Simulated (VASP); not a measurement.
VASP runs on Al2Pt (space group Fm-3m) share one base input (PBE GGA, plane waves, VASP's PBE PAW potentials (set 64)) and change the settings named in each case.

### KPOINTS
```
Automatic mesh
0
G
 7 7 7
```

POSCAR:
```
Al2Pt
2.9848550
  0.0000000000   1.0000000000   1.0000000000
  1.0000000000   0.0000000000   1.0000000000
  1.0000000000   1.0000000000   0.0000000000
Al Pt
2 1
Direct
  0.2500000000   0.2500000000   0.2500000000
  0.7500000000   0.7500000000   0.7500000000
  0.0000000000   0.0000000000   0.0000000000
```

INCAR:
```
! general
SYSTEM  = Al2Pt
PREC    = Accurate
ENCUT   = 300
LREAL   = .FALSE.
LASPH   = .TRUE.

! electronic loop
EDIFF   = 1E-6
NELM    = 100
ALGO    = Normal
LMAXMIX = 6

! smearing
ISMEAR  = 0
SIGMA   = 0.136

! functional
GGA     = PE

! ions
ISIF    = 2

! output
LWAVE   = .FALSE.
LCHARG  = .FALSE.
```

POTCAR, in this order: Al Pt (PBE.64 set). Program: vasp_std.

| change | E(σ→0) (eV/atom) | pressure (GPa) | −TS (eV) |
|---|---|---|---|
| base run | -5.4138 | -1.81 | -0.0175 |
| GGA removed, POTCAR Al Pt (LDA.64 set) | -6.1739 | ? | -0.0171 |
| GGA_COMPAT = .FALSE., LNONCOLLINEAR = .TRUE., LSORBIT = .TRUE., MAGMOM = 0.0 0.0 0.0 0.0 0.0 0.0 0.0 0.0 0.0, program vasp_ncl | -5.5310 | ? | -0.0123 |
| KPOINTS 8×8×8 Γ-centred mesh | -5.4120 | -1.82 | -0.0146 |

Task: Complete the blanks.

Result: 
- GGA removed, POTCAR Al Pt (LDA.64 set), pressure (GPa): -7.41
- GGA_COMPAT = .FALSE., LNONCOLLINEAR = .TRUE., LSORBIT = .TRUE., MAGMOM = 0.0 0.0 0.0 0.0 0.0 0.0 0.0 0.0 0.0, program vasp_ncl, pressure (GPa): -2.17

Energies of different potentials or functionals have different zeros.  Unless said otherwise, spin-orbit coupling is left out, though it shifts the bands of the heavy elements here. At 300 eV the pressure can carry a Pulay error. −TS is not converged with the k-mesh: going from 7×7×7 to 8×8×8 moves it more than going from PBE to LDA does.

Left out are runs that ran out of time, are held back, or changed the cell or the kind of run, fixed moments of cells without a moment, rows past the twelfth, gaps on odd meshes, pressures of charged cells and columns that move by less than the noise.

The structure comes from a computed database's Al2Pt entry; how it stands against other phases isn't given here. The cell was not relaxed at this level, its lattice was scaled by up to 2.5 %.
